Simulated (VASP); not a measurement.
# BH₃O₃: training a force field on the fly

BH₃O₃, molecule in box, 7 atoms in the cell. PBE, machine-learned force field trained on the fly; PAW potentials O, B, H (PBE set).

## Input

INCAR.step1:
```
SYSTEM = BH3O3
  ALGO = Fast
  ANDERSEN_PROB = 0.1
  EDIFF = 1E-5
  ENCUT = 400
  IBRION = 0
  ISIF = 2
  ISMEAR = 0
  ISYM = 0
  LCHARG = .FALSE.
  LREAL = .FALSE.
  LWAVE = .FALSE.
  MDALGO = 1
  ML_CTIFOR = 1E-6
  ML_ICRITERIA = 0
  ML_LMLFF = .TRUE.
  ML_MODE = train
  ML_NMDINT = 1
  ML_WTSIF = 1E-10
  NELM = 100
  NELMIN = 4
  NSW = 160
  POTIM = 0.7
  PREC = Normal
  RANDOM_SEED = 130666 0 0
  SIGMA = 0.05
  TEBEG = 300
```

INCAR.step2:
```
SYSTEM = BH3O3
  ALGO = Fast
  EDIFF = 1E-5
  ENCUT = 400
  IBRION = 0
  ISIF = 2
  ISMEAR = 0
  ISYM = 0
  LANGEVIN_GAMMA = 10 10 10
  LCHARG = .FALSE.
  LREAL = .FALSE.
  LWAVE = .FALSE.
  MDALGO = 3
  ML_CTIFOR = 0.02
  ML_LMLFF = .TRUE.
  ML_MODE = train
  ML_NMDINT = 2
  ML_WTSIF = 1E-10
  NELM = 100
  NELMIN = 4
  NSW = 2000
  POTIM = 0.7
  PREC = Normal
  RANDOM_SEED = 742651 0 0
  SIGMA = 0.05
  TEBEG = 180
  TEEND = 375
```

INCAR.step3:
```
SYSTEM = BH3O3
  ALGO = Fast
  EDIFF = 1E-5
  ENCUT = 400
  ISMEAR = 0
  ISYM = 0
  LCHARG = .FALSE.
  LREAL = .FALSE.
  LWAVE = .FALSE.
  ML_LMLFF = .TRUE.
  ML_MODE = refit
  NELM = 100
  NELMIN = 4
  PREC = Normal
  SIGMA = 0.05
```

INCAR.step4:
```
SYSTEM = BH3O3
  ENCUT = 400
  IBRION = -1
  ISMEAR = 0
  ISYM = 0
  LCHARG = .FALSE.
  LWAVE = .FALSE.
  ML_LMLFF = .TRUE.
  ML_MODE = run
  NSW = 0
  NWRITE = 2
  PREC = Normal
  SIGMA = 0.05
```

INCAR.step5:
```
SYSTEM = BH3O3
  ALGO = Fast
  EDIFF = 1E-5
  ENCUT = 400
  ISMEAR = 0
  ISYM = 0
  LCHARG = .FALSE.
  LREAL = .FALSE.
  LWAVE = .FALSE.
  NELM = 100
  NELMIN = 4
  PREC = Normal
  SIGMA = 0.05
```

INCAR.step6:
```
SYSTEM = BH3O3
  EDIFFG = -2E-4
  ENCUT = 400
  IBRION = 2
  ISIF = 2
  ISMEAR = 0
  ISYM = 0
  LCHARG = .FALSE.
  LWAVE = .FALSE.
  ML_LMLFF = .TRUE.
  ML_MODE = run
  NSW = 300
  NWRITE = 0
  PREC = Normal
  SIGMA = 0.05
```

KPOINTS:
```
k-points
0
Gamma
  1 1 1
```

POSCAR.step1:
```
BH3O3
1.0
    9.0000000000      0.0000000000      0.0000000000
    0.0000000000      8.5000000000      0.0000000000
    0.0000000000      0.0000000000      9.5000000000
O B H
3 1 3
Direct
    0.3872888900      0.5891058900      0.5522105200
    0.5662777800      0.4394705900      0.6657052600
    0.5773333300      0.4498235200      0.4188105300
    0.5092333300      0.4938823600      0.5424000000
    0.3486555500      0.6262823500      0.4644842100
    0.6513444500      0.3737176500      0.6503789400
    0.5339777800      0.4904823500      0.3342947400
```

Commands (each step's output is kept before the next begins):
```
cat potpaw_PBE.64/O/POTCAR potpaw_PBE.64/B/POTCAR potpaw_PBE.64/H/POTCAR > POTCAR
cp INCAR.step1 INCAR
cp POSCAR.step1 POSCAR
mpirun -np 4 vasp_gam > vasp.out
cp ML_ABN ../ML_AB
cp CONTCAR POSCAR
cp ../ML_AB ML_AB
cp INCAR.step2 INCAR
mpirun -np 4 vasp_gam > vasp.out
cp ML_ABN ../ML_AB
cp CONTCAR POSCAR
cp ../ML_AB ML_AB
cp INCAR.step3 INCAR
mpirun -np 4 vasp_gam > vasp.out
cp ML_FFN ../ML_FF
cp ../ML_FF ML_FF
rm ML_AB
cp INCAR.step4 INCAR
mpirun -np 4 vasp_gam > vasp.out
cp INCAR.step5 INCAR
mpirun -np 4 vasp_gam > vasp.out
cp INCAR.step6 INCAR
mpirun -np 4 vasp_gam > vasp.out
cp CONTCAR ../POSCAR.min
cp CONTCAR POSCAR
cp INCAR.step5 INCAR
mpirun -np 4 vasp_gam > vasp.out
cp INCAR.step4 INCAR
mpirun -np 4 vasp_gam > vasp.out
```

## Result

- Force error of the fit (eV/Å): 0.066
- Energy error of the fit (eV/atom): 0.0019

The training runs are MD at 180 to 375 K, 1.5 ps in all.

Between the relaxed minimum and a frame of the training run, the force field gives 0.368 eV and DFT 0.174 eV.

So the force field is off by 0.19 eV there.

ML_LOGFILE.step1:
```
# STATUS This line describes the overall status of each step.
# STATUS
# STATUS nstep ..... MD time step or input structure counter
# STATUS state ..... One-word description of step action
# STATUS             - "accurate"  (1) : Errors are low, force field is used
# STATUS             - "threshold" (2) : Errors exceeded threshold, structure is sampled from ab initio
# STATUS             - "learning"  (3) : Stored configurations are used for training force field
# STATUS             - "critical"  (4) : Errors are high, ab initio sampling and learning is enforced
# STATUS             - "predict"   (5) : Force field is used in prediction mode only, no error checking
# STATUS             - "predfast"  (6) : Prediction mode only, no error checking, no error estimates
# STATUS             - "interval"  (7) : Errors exceeded threshold, but too close to last sampling (ML_NMDINT)
# STATUS is ........ Integer representation of above one-word description (integer in parenthesis)
# STATUS doabin .... Perform ab initio calculation (T/F)
# STATUS iff ....... Force field available (T/F, False after startup hints to possible convergence problems)
[... 34 lines left out ...]
BEEF                  157   1.03025387E-05   1.24994053E-02   6.40122382E-03   1.00000000E-06   7.27175135E-02   4.47234208E-02
BEEF                  158   1.10841615E-05   1.31024985E-02   6.69507098E-03   1.00000000E-06   7.50544224E-02   4.56836831E-02
BEEF                  159   1.19829126E-05   1.36681334E-02   7.08458703E-03   1.00000000E-06   7.80157798E-02   4.70454546E-02
BEEF                  160   1.27034103E-05   1.43645278E-02   7.34889782E-03   1.00000000E-06   7.96508212E-02   4.79187221E-02
ERR                   157   1.44704793E-04   1.94265931E-02   3.19662656E+00
ERR                   158   1.45605639E-04   1.95402682E-02   3.20274584E+00
ERR                   159   1.49238205E-04   1.96974668E-02   3.20218751E+00
ERR                   160   1.51925162E-04   1.98801080E-02   3.19637962E+00
```

ML_LOGFILE.step2:
```
# STATUS This line describes the overall status of each step.
# STATUS
# STATUS nstep ..... MD time step or input structure counter
# STATUS state ..... One-word description of step action
# STATUS             - "accurate"  (1) : Errors are low, force field is used
# STATUS             - "threshold" (2) : Errors exceeded threshold, structure is sampled from ab initio
# STATUS             - "learning"  (3) : Stored configurations are used for training force field
# STATUS             - "critical"  (4) : Errors are high, ab initio sampling and learning is enforced
# STATUS             - "predict"   (5) : Force field is used in prediction mode only, no error checking
# STATUS             - "predfast"  (6) : Prediction mode only, no error checking, no error estimates
# STATUS             - "interval"  (7) : Errors exceeded threshold, but too close to last sampling (ML_NMDINT)
# STATUS is ........ Integer representation of above one-word description (integer in parenthesis)
# STATUS doabin .... Perform ab initio calculation (T/F)
# STATUS iff ....... Force field available (T/F, False after startup hints to possible convergence problems)
[... 34 lines left out ...]
BEEF                 1997   1.97565612E-05   7.45623564E-03   3.74339443E-03   9.41397868E-03   4.99132893E-02   2.46365481E-02
BEEF                 1998   1.98964105E-05   7.24747735E-03   3.70633608E-03   9.41397868E-03   4.96310431E-02   2.45176728E-02
BEEF                 1999   1.97243289E-05   6.71871637E-03   3.45416963E-03   9.41397868E-03   4.82670384E-02   2.38132324E-02
BEEF                 2000   1.90140883E-05   6.21015981E-03   3.17769373E-03   9.20096384E-03   4.60490285E-02   2.27387512E-02
ERR                  1844   1.59836573E-04   1.77677728E-02   3.29089831E+00
ERR                  1848   1.61049343E-04   1.77207024E-02   3.28881737E+00
ERR                  1923   1.61889274E-04   1.75179777E-02   3.28640885E+00
ERR                  2000   1.61461432E-04   1.74970902E-02   3.28066605E+00
```

ML_LOGFILE.step3:
```
# STATUS This line describes the overall status of each step.
# STATUS
# STATUS nstep ..... MD time step or input structure counter
# STATUS state ..... One-word description of step action
# STATUS             - "accurate"  (1) : Errors are low, force field is used
# STATUS             - "threshold" (2) : Errors exceeded threshold, structure is sampled from ab initio
# STATUS             - "learning"  (3) : Stored configurations are used for training force field
# STATUS             - "critical"  (4) : Errors are high, ab initio sampling and learning is enforced
# STATUS             - "predict"   (5) : Force field is used in prediction mode only, no error checking
# STATUS             - "predfast"  (6) : Prediction mode only, no error checking, no error estimates
# STATUS             - "interval"  (7) : Errors exceeded threshold, but too close to last sampling (ML_NMDINT)
# STATUS is ........ Integer representation of above one-word description (integer in parenthesis)
# STATUS doabin .... Perform ab initio calculation (T/F)
# STATUS iff ....... Force field available (T/F, False after startup hints to possible convergence problems)
[... 20 lines left out ...]
# BEEF bee_ave_stress ... Bayesian error estimate of stresses (average) (kB)
# BEEF              nstep       bee_energy    bee_max_force    bee_ave_force        threshold   bee_max_stress   bee_ave_stress
# BEEF                  2                3                4                5                6                7                8
# SPRSC This line shows the results of sparsification regarding the number
# SPRSC of reference structures and local reference configurations.
# SPRSC
STATUS                  0  learning  3      T      F         0         0
STATUS                  1  accurate  1      F      T         1         1
SPRSC                   0       539       539 O        387       387 B         99        99 H        419       419
ERR                     0   1.90553853E-03   6.61203963E-02   1.14443170E+00
```

Limits: the nuclei move classically; the refit leaves out ML_WTSIF, which the training sets, so it also fits the stress of the vacuum and its force errors grow; set it there too.

VASP 6.6.1 took 1332 s on 4 cores (Intel Xeon Platinum 8375C @ 2.90GHz (Ice Lake)), a shared host.
